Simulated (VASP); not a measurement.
# BePd (P6_3/mmc) in VASP: notebook

Runs on BePd. Level: PBE. Tasks: single point.

Everything below comes from runs of VASP 6.6.1. Logs are shortened: lines on timing, memory, paths and dates and some standing lists are left out, and cuts for length are marked.

**1. The cell of the first run**

Symmetry: P6_3/mmc, No. 194, hexagonal system. The conventional cell has a = 3.481 Å, b = 3.481 Å, c = 4.446 Å, α = 90.00°, β = 90.00°, γ = 120.00°. Within 2.9 Å of Be (site symmetry -3m) lie 2 Be at 2.22 Å and 6 Pd at 2.30 Å. Within 3.0 Å of Pd (site symmetry -6m2) lie 6 Be at 2.30 Å and 6 Pd at 3.00 Å.

**2. Single point, PBE**

INCAR reads:

```
PREC     = Accurate       # precision mode
ENCUT    = 600            # plane-wave cutoff, eV
EDIFF    = 1E-6           # SCF threshold, eV
ISMEAR   = 0              # smearing method
SIGMA    = 0.1            # smearing width, eV
LREAL    = F              # projectors in reciprocal space
LASPH    = T              # aspherical terms in the spheres
NELM     = 120            # most SCF steps
ALGO     = Normal         # electronic algorithm
ISIF     = 2              # what is computed and relaxed
LWAVE    = F              # write WAVECAR
LCHARG   = F              # write CHGCAR
GGA      = PE             # functional
NBANDS   = 20             # bands
GGA_COMPAT= F
```

KPOINTS reads:

```
regular mesh
0
Gamma
  8 8 5
```

POSCAR reads:

```
BePd
1.0
    3.4810354921      0.0000000000      0.0000000000
   -1.7405177461      3.0146651677      0.0000000000
    0.0000000000      0.0000000000      4.4459279841
Be Pd
2 2
Direct
    0.0000000000      0.0000000000      0.0000000000
    0.0000000000      0.0000000000      0.5000000000
    0.3333333333      0.6666666667      0.2500000000
    0.6666666667      0.3333333333      0.7500000000
```

Potentials or basis: VASP PAW PBE potentials, release 64 (Be, Pd).

Command:

```
cat potpaw_PBE.64/Be/POTCAR potpaw_PBE.64/Pd/POTCAR > POTCAR
mpirun -np 1 vasp_std > vasp.out
```

OUTCAR:

```text
PREC = Accurate
   ENCUT = 600
   EDIFF = 1E-6
   ISMEAR = 0
   LREAL = F
   LASPH = T
   NELM = 120
   ISIF = 2
   GGA = PE

 ion  position               nearest neighbor table
   1  0.000  0.000  0.000-   2 2.22   2 2.22   4 2.30   3 2.30   4 2.30   3 2.30   4 2.30   3 2.30

   2  0.000  0.000  0.500-   1 2.22   1 2.22   4 2.30   3 2.30   4 2.30   3 2.30   4 2.30   3 2.30

   3  0.333  0.667  0.250-   1 2.30   2 2.30   1 2.30   2 2.30   1 2.30   2 2.30   4 3.00   4 3.00
                             4 3.00   4 3.00   4 3.00   4 3.00
   4  0.667  0.333  0.750-   1 2.30   2 2.30   1 2.30   2 2.30   1 2.30   2 2.30   3 3.00   3 3.00
                             3 3.00   3 3.00   3 3.00   3 3.00

  LATTYP: Found a hexagonal cell.
 ALAT       =     3.4810354921
 C/A-ratio  =     1.2771854795

  Lattice vectors:

 A1 = (   3.4810354921,   0.0000000000,   0.0000000000)
 A2 = (  -1.7405177461,   3.0146651677,   0.0000000000)
 A3 = (   0.0000000000,   0.0000000000,   4.4459279841)

Analysis of symmetry for initial positions (statically):
=====================================================================
 Subroutine PRICEL returns:
 Original cell was already a primitive cell.

 Routine SETGRP: Setting up the symmetry group for a
 hexagonal supercell.

 Subroutine GETGRP returns: Found 24 space group operations
 (whereof 12 operations were pure point group operations)
 out of a pool of 24 trial point group operations.

The static configuration has the point symmetry D_3d.
 The point group associated with its full space group is D_6h.

Analysis of symmetry for dynamics (positions and initial velocities):
=====================================================================
 Subroutine PRICEL returns:
 Original cell was already a primitive cell.

 Routine SETGRP: Setting up the symmetry group for a
 hexagonal supercell.

 Subroutine GETGRP returns: Found 24 space group operations
 (whereof 12 operations were pure point group operations)
 out of a pool of 24 trial point group operations.

The dynamic configuration has the point symmetry D_3d.
 The point group associated with its full space group is D_6h.

 Subroutine INISYM returns: Found 24 space group operations
 (whereof 12 operations are pure point group operations),
 and found     1 'primitive' translations

----------------------------------------------------------------------------------------

                                     Primitive cell

  volume of cell :      46.6563

  direct lattice vectors                    reciprocal lattice vectors
     3.481035492  0.000000000  0.000000000     0.287270843  0.165855898  0.000000000
    -1.740517746  3.014665168  0.000000000     0.000000000  0.331711797  0.000000000
     0.000000000  0.000000000  4.445927984     0.000000000  0.000000000  0.224924921

  length of vectors
     3.481035492  3.481035492  4.445927984     0.331711797  0.331711797  0.224924921

  position of ions in fractional coordinates (direct lattice)
     0.000000000  0.000000000  0.000000000
     0.000000000  0.000000000  0.500000000
     0.333333333  0.666666667  0.250000000
     0.666666667  0.333333333  0.750000000

  ion indices of the primitive-cell ions
   primitive index   ion index
                 1           1
                 2           2
                 3           3
                 4           4

----------------------------------------------------------------------------------------

 KPOINTS: regular mesh

Automatic generation of k-mesh.
 Grid dimensions read from file:
 generate k-points for:    8    8    5

 Generating k-lattice:

  Cartesian coordinates                     Fractional coordinates (reciprocal lattice)
     0.035908855  0.020731987  0.000000000     0.125000000 -0.000000000  0.000000000
     0.000000000  0.041463975  0.000000000     0.000000000  0.125000000  0.000000000
     0.000000000  0.000000000  0.044984984     0.000000000  0.000000000  0.200000000

  Length of vectors
     0.041463975  0.041463975  0.044984984

  Shift w.r.t. Gamma in fractional coordinates (k-lattice)
     0.000000000  0.000000000  0.000000000

 Subroutine IBZKPT returns following result:
 ===========================================

 Found     30 irreducible k-points:

 Following reciprocal coordinates:
            Coordinates               Weight
  0.000000  0.000000  0.000000      1.000000
  0.125000  0.000000  0.000000      6.000000
  0.250000  0.000000  0.000000      6.000000
  0.375000  0.000000  0.000000      6.000000
  0.500000  0.000000  0.000000      3.000000
  0.125000  0.125000  0.000000      6.000000
[... 16 lines left out ...]
  0.250000  0.000000  0.400000     12.000000
  0.375000  0.000000  0.400000     12.000000
 [... further k-points ...]
   k-points           NKPTS =     30   k-points in BZ     NKDIM =     30   number of bands    NBANDS=     20
   number of dos      NEDOS =    301   number of ions     NIONS =      4
   total plane-waves  NPLWV =  28224
   dimension x,y,z NGX =    28 NGY =   28 NGZ =   36
   dimension x,y,z NGXF=    56 NGYF=   56 NGZF=   72
   ions per type =               2   2
   NGX,Y,Z   is equivalent  to a cutoff of  13.37, 13.37, 13.46 a.u.
   NGXF,Y,Z  is equivalent  to a cutoff of  26.74, 26.74, 26.92 a.u.
 SYSTEM =  unknown system
   PREC   = accura    normal or accurate (medium, high low for compatibility)
   ISTART =      0    job   : 0-new  1-cont  2-samecut
   ICHARG =      2    charge: 1-file 2-atom 10-const
   ISPIN  =      1    spin polarized calculation?
   LNONCOLLINEAR =      F non collinear calculations
   LSORBIT =      F    spin-orbit coupling
   LASPH  =      T    aspherical Exc in radial PAW
   ENCUT  =  600.0 eV  44.10 Ry    6.64 a.u.   6.95  6.95  8.88*2*pi/ulx,y,z
   NELM   =    120;   NELMIN=  2; NELMDL= -5     # of ELM steps
   EDIFF  = 0.1E-05   stopping-criterion for ELM
   LREAL  =      F    real-space projection
   EDIFFG = 0.1E-04   stopping-criterion for IOM
   NSW    =      0    number of steps for IOM
   IBRION =     -1    ionic relax: 0-MD 1-quasi-New 2-CG
   NFREE  =      0    steps in history (QN), initial steepest desc. (CG)
   ISIF   =      2    stress and relaxation
   ISYM   =      2    0-nonsym 1-usesym 2-fastsym
   POTIM  = 0.5000    time-step for ionic-motion
   TEBEG  =    0.0;   TEEND  =   0.0 temperature during run
   PSTRESS=    0.0 pullay stress
   NELECT =      24.0000    total number of electrons
   NUPDOWN=      -1.0000    fix difference up-down
   EMIN   =  10.00;   EMAX   =-10.00  energy-range for DOS
   EFERMI =   0.00;   METHOD = LEGACY
   ISMEAR =     0;   SIGMA  =   0.10  broadening in eV -4-tet -1-fermi 0-gaus
   EFERMI_NEDOS =   21; number of points for ismear=-14 and -15
   IALGO  =     38    algorithm
   IMIX   =      4    mixing-type and parameters
     AMIX     =   0.40;   BMIX     =  1.00
     AMIX_MAG =   1.60;   BMIX_MAG =  1.00
  volume/ion in A,a.u.               =      11.66        78.71
  Fermi-wavevector in a.u.,A,eV,Ry     =   1.311722  2.478796 23.410396  1.720616
  Thomas-Fermi vector in A             =   2.442164
   LORBIT       =      0    0 simple, 1 ext, 2 COOP (PROOUT), +10 PAW based schemes
   GGA     = PE    functional components
   LHFCALC =     F    Hartree Fock is set to
   AEXX    =    0.0000 exact exchange contribution
   IVDW    =     0    specifies the selected vdW correction
   LEPSILON=     F    determine dielectric tensor
   LRPA    =     F    only Hartree local field effects (RPA)
 non-spin polarized calculation
 Gauss-broadening in eV      SIGMA  =   0.10
  energy-cutoff  :      600.00
  volume of cell :       46.66
 maximum number of plane-waves:      1570
 NGX is ok and might be reduce to    28
   NGX = 13   NGY = 13   NGZ = 17

 number of electron      24.0000007 magnetization

 Free energy of the ion-electron system (eV)
  ---------------------------------------------------
  ext. energy  EPLUGINS =         0.00000000
  ---------------------------------------------------
  free energy    TOTEN  =       -19.55277754 eV

  energy without entropy =      -19.55268262  energy(sigma->0) =      -19.55273008

 E-fermi :   9.3327     XC(G=0): -12.0688

 val. band max:        9.1370159216   @ k =   0.2500   0.2500   0.0000
 cond. band min:       9.5267834404   @ k =   0.5000   0.0000   0.4000
 fundamental gap:      0.3897675188
 Fermi energy:         9.3326901727

 k-point     1 :       0.0000    0.0000    0.0000
  band No.  band energies     occupation
      1      -0.1118      2.00000
      2       2.5578      2.00000
      3       3.9808      2.00000
      4       3.9808      2.00000
      5       4.9417      2.00000
      6       4.9417      2.00000
[... 12 lines left out ...]
     19      18.3739      0.00000
     20      18.3739      0.00000

 k-point     2 :       0.1250    0.0000    0.0000
  band No.  band energies     occupation
      1       0.1491      2.00000
      2       2.7763      2.00000
      3       3.8335      2.00000
      4       4.1588      2.00000
      5       4.6904      2.00000
      6       4.7037      2.00000
[... 12 lines left out ...]
     19      19.3221      0.00000
     20      19.9360      0.00000

 k-point     3 :       0.2500    0.0000    0.0000
  band No.  band energies     occupation
      1       0.8842      2.00000
      2       3.2033      2.00000
      3       3.7054      2.00000
      4       4.1881      2.00000
      5       4.3064      2.00000
      6       4.6510      2.00000
[... 12 lines left out ...]
     19      19.2630      0.00000
     20      21.0382      0.00000

 k-point     4 :       0.3750    0.0000    0.0000
  band No.  band energies     occupation
      1       1.8792      2.00000
      2       3.0419      2.00000
      3       3.7979      2.00000
      4       4.0092      2.00000
      5       4.3123      2.00000
      6       4.5395      2.00000
[... 12 lines left out ...]
     19      18.8845      0.00000
     20      20.6351      0.00000

 k-point     5 :       0.5000    0.0000    0.0000
  band No.  band energies     occupation
      1       2.5220      2.00000
      2       2.8006      2.00000
      3       3.6584      2.00000
      4       3.9021      2.00000
      5       4.4826      2.00000
      6       4.8673      2.00000
[... 12 lines left out ...]
     19      18.8924      0.00000
     20      20.0949      0.00000

 k-point     6 :       0.1250    0.1250    0.0000
  band No.  band energies     occupation
      1       0.6503      2.00000
      2       3.1695      2.00000
      3       3.6094      2.00000
      4       4.2641      2.00000
      5       4.4849      2.00000
      6       4.5232      2.00000
[... 12 lines left out ...]
     19      19.2102      0.00000
     20      19.9788      0.00000

 k-point     7 :       0.2500    0.1250    0.0000
  band No.  band energies     occupation
      1       1.5442      2.00000
      2       3.2786      2.00000
      3       3.8200      2.00000
      4       3.8881      2.00000
      5       4.2352      2.00000
      6       4.4630      2.00000
[... 12 lines left out ...]
     19      19.4561      0.00000
     20      19.8498      0.00000
[... 277 lines left out ...]
 k-point    20 :       0.3750    0.2500    0.2000
  band No.  band energies     occupation
      1       2.7521      2.00000
      2       3.2212      2.00000
      3       3.6673      2.00000
      4       4.0899      2.00000
      5       4.5543      2.00000
      6       4.6654      2.00000
[... 12 lines left out ...]
     19      19.7256      0.00000
     20      21.1198      0.00000

 k-point    21 :       0.0000    0.0000    0.4000
  band No.  band energies     occupation
      1       0.9486      2.00000
      2       1.8993      2.00000
      3       3.8835      2.00000
      4       3.8835      2.00000
      5       4.1997      2.00000
      6       4.1997      2.00000
[... 12 lines left out ...]
     19      19.9139      0.00000
     20      20.2448      0.00000

 k-point    22 :       0.1250    0.0000    0.4000
  band No.  band energies     occupation
      1       1.1688      2.00000
      2       2.0905      2.00000
      3       3.8772      2.00000
      4       4.0016      2.00000
      5       4.1468      2.00000
      6       4.3031      2.00000
[... 12 lines left out ...]
     19      19.6920      0.00000
     20      20.2381      0.00000

 k-point    23 :       0.2500    0.0000    0.4000
  band No.  band energies     occupation
      1       1.7155      2.00000
      2       2.4712      2.00000
      3       3.9864      2.00000
      4       4.2308      2.00000
      5       4.2738      2.00000
      6       4.5980      2.00000
[... 12 lines left out ...]
     19      19.5239      0.00000
     20      20.0288      0.00000

 k-point    24 :       0.3750    0.0000    0.4000
  band No.  band energies     occupation
      1       2.2165      2.00000
      2       2.5822      2.00000
      3       4.4480      2.00000
      4       4.4835      2.00000
      5       4.6998      2.00000
      6       4.7131      2.00000
[... 12 lines left out ...]
     19      19.4789      0.00000
     20      19.8864      0.00000

 [... further k-points ...]

------------------------ aborting loop because EDIFF is reached ----------------------------------------

  FORCE on cell =-STRESS in cart. coord.  units (eV):
  Direction    XX          YY          ZZ          XY          YZ          ZX
  --------------------------------------------------------------------------------------
  -------------------------------------------------------------------------------------
  Total        1.4764320      1.4764320      1.4811836     -0.0000000      0.0000000     -0.0000000
  in kB       50.7007150     50.7007150     50.8638838     -0.0000000      0.0000000     -0.0000000
  external PRESSURE =      50.7551046 kB  Pullay stress =       0.0000000 kB

 VOLUME and BASIS-vectors are now :
 -----------------------------------------------------------------------------
  energy-cutoff  :      600.00
  volume of cell :       46.66
      direct lattice vectors                 reciprocal lattice vectors
     3.481035492  0.000000000  0.000000000     0.287270843  0.165855898  0.000000000
    -1.740517746  3.014665168  0.000000000     0.000000000  0.331711797  0.000000000
     0.000000000  0.000000000  4.445927984     0.000000000  0.000000000  0.224924921

 POSITION                                       TOTAL-FORCE (eV/Angst)
 -----------------------------------------------------------------------------------
      0.00000      0.00000      0.00000         0.000000      0.000000      0.000000
      0.00000      0.00000      2.22296         0.000000      0.000000      0.000000
     -0.00000      2.00978      1.11148         0.000000     -0.000000      0.000000
      1.74052      1.00489      3.33445        -0.000000      0.000000     -0.000000
 -----------------------------------------------------------------------------------
    total drift:                                0.000000     -0.000000     -0.000000

  FREE ENERGIE OF THE ION-ELECTRON SYSTEM (eV)
  ---------------------------------------------------
  free  energy   TOTEN  =       -19.5527775435 eV

  energy  without entropy=      -19.5526826229  energy(sigma->0) =      -19.55273008
```

It took 24 s on 1 thread of Intel Xeon 8481C, shared host; peak memory 0.19 GiB.

What came out:

```
Free energy            : -19.5528 eV
Pressure               : 5.1 GPa
Band gap on the k mesh : zero (bands 12 and 13 overlap by 1.53 eV)
```

Caveat: the cell stands under pressure.

**3. Single point, PBE**

This run uses another cell than the first one, of 11.34 Å³/atom.

INCAR reads:

```
SYSTEM = BePd
  ALGO = Normal
  EDIFF = 1E-6
  ENCUT = 600
  GGA = PE
  GGA_COMPAT = .FALSE.
  ISIF = 2
  ISMEAR = 0
  LASPH = .TRUE.
  LCHARG = .TRUE.
  LELF = .TRUE.
  LREAL = .FALSE.
  LVHAR = .TRUE.
  LWAVE = .FALSE.
  NBANDS = 20
  NELM = 120
  PREC = Accurate
  SIGMA = 0.1
```

KPOINTS reads:

```
k-points
0
G
  8 8 5
  0 0 0
```

POSCAR reads:

```
BePd
1.0
    3.4513701831      0.0000000000      0.0000000000
   -1.7256850915      2.9889742564      0.0000000000
    0.0000000000      0.0000000000      4.3966957705
Be Pd
2 2
Direct
    0.0000000000      0.0000000000      0.0000000000
    0.0000000000      0.0000000000      0.5000000000
    0.3333333333      0.6666666667      0.2500000000
    0.6666666667      0.3333333333      0.7500000000
```

Potentials or basis: VASP PAW PBE potentials, release 64 (Be, Pd).

Command:

```
cat potpaw_PBE.64/Be/POTCAR potpaw_PBE.64/Pd/POTCAR > POTCAR
mpirun -np 1 vasp_std > vasp.out
```

Wall time 26 s (1 thread of Intel Xeon 8481C, shared host); peak memory 0.18 GiB.

It converged, with:

* Free energy: -19.4913 eV
* Pressure: 10.1 GPa
* Band gap on the k mesh: zero (bands 12 and 13 overlap by 1.58 eV)

Levels at points of the mesh, in eV from the Fermi level:
| k point | band 9 | band 10 | band 11 | band 12 | band 13 | band 14 | band 15 | band 16 |
| --- | --- | --- | --- | --- | --- | --- | --- | --- |
| (0.00, 0.00, 0.00) | -3.48 | -3.41 | -3.41 | -1.38 | 0.37 | 6.36 | 6.36 | 8.41 |
| (0.50, 0.00, 0.00) | -3.26 | -2.65 | -2.52 | -2.36 | 0.65 | 0.80 | 3.02 | 6.59 |

Caveat: the cell stands under pressure.

The gap in the log of VASP goes by the Fermi energy; the results here count the filled bands.